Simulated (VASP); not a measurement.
Ca2AgTe2Ir2Au (an interface model): single point with PBE

Ca2AgTe2Ir2Au (an interface model):

```
Ir Ag Au Ca Te
1.0
     4.42120   -0.04627   -0.01754
     2.17053    3.77122   -0.09068
    -0.08726   -0.47039   22.38474
Ir Ag Au Ca Te
4 2 2 4 4
Direct
  0.94748 0.12127 0.14422
  0.24417 0.46665 0.30448
  0.26046 0.50827 0.06038
  0.59550 0.81200 0.22737
  0.59796 0.79468 0.10357
  0.97736 0.14277 0.25840
  0.91251 0.16640 0.01917
  0.28436 0.49448 0.18180
  0.69455 0.81355 0.44868
  0.96873 0.25219 0.62226
  0.34651 0.46492 0.79043
  0.63195 0.89302 0.95876
  0.00580 0.18670 0.37088
  0.29934 0.56181 0.53423
  0.61801 0.89238 0.70666
  0.03338 0.19959 0.87355
```

The cell was built by a generator and needn't be a form met in nature.

| Quantity | Value |
| --- | --- |
| Program | VASP 6.6.1 |
| Task | single point |
| Functional | PBE |
| Potentials or basis | VASP PAW PBE potentials, release 64 (Ir, Ag, Au, Ca_sv, Te) |
| Cutoff | 520 eV |
| k mesh | 4 × 4 × 1 |
| Occupations | fermi-dirac, width 0.1 eV |
| Spin | no spin polarisation |
| Dipole correction | no |
| Further INCAR settings | LREAL = Auto; ALGO = Fast; EDIFF = 1e-06; NBANDS = 86 |

| Item | Value |
| --- | --- |
| Pressure | 7.8 GPa |
| Largest force | 4.398 eV/Å |
| Band gap on the k mesh | none (metal or under the smearing width) |

Forces on the atoms (eV/Å):
```
Ir   0.178  1.140 -1.335
Ir   3.458  1.964  0.476
Ir  -1.148 -0.520 -0.051
Ir   2.901  0.069  0.561
Ag   1.269  0.789 -0.767
Ag  -4.346 -0.472 -0.483
Au   2.089  0.906  1.331
Au  -1.542 -1.909  0.321
Ca  -0.186  0.927  0.503
Ca  -0.195 -0.304 -0.226
Ca   0.526  1.373  0.401
Ca  -1.587 -1.278 -1.367
Te  -0.906 -1.459  1.229
Te   0.258 -0.283  0.104
Te   0.185 -0.774 -0.627
Te  -0.954 -0.170 -0.071
```

Stress tensor (GPa, compression positive):
```
9.70 2.34 1.75
2.34 6.74 2.20
1.75 2.20 7.04
```

Levels at points of the mesh, in eV from the Fermi level:
| k point | band 69 | band 70 | band 71 | band 72 | band 73 | band 74 | band 75 | band 76 |
| --- | --- | --- | --- | --- | --- | --- | --- | --- |
| (0.00, 0.00, 0.00) | -0.37 | -0.19 | 0.04 | 0.22 | 0.26 | 0.38 | 0.58 | 2.07 |
| (0.50, 0.00, 0.00) | -0.54 | -0.40 | -0.34 | -0.10 | -0.02 | 0.25 | 0.30 | 0.56 |
| (0.00, 0.50, 0.00) | -0.53 | -0.48 | -0.37 | -0.17 | -0.07 | 0.15 | 0.22 | 0.56 |
| (0.50, 0.50, 0.00) | -0.59 | -0.42 | -0.37 | -0.21 | -0.06 | 0.05 | 0.18 | 0.62 |

Wall time 18 min on 1 thread of Intel(R) Xeon(R) Platinum 8488C (Sapphire Rapids) (shared host), peak memory 0.61 GiB.

Caveat: the k mesh is coarse (spacing up to 0.41 Å⁻¹), so the values aren't converged. Spin-orbit coupling is left out, which matters for the levels of Au, Ir, Te.
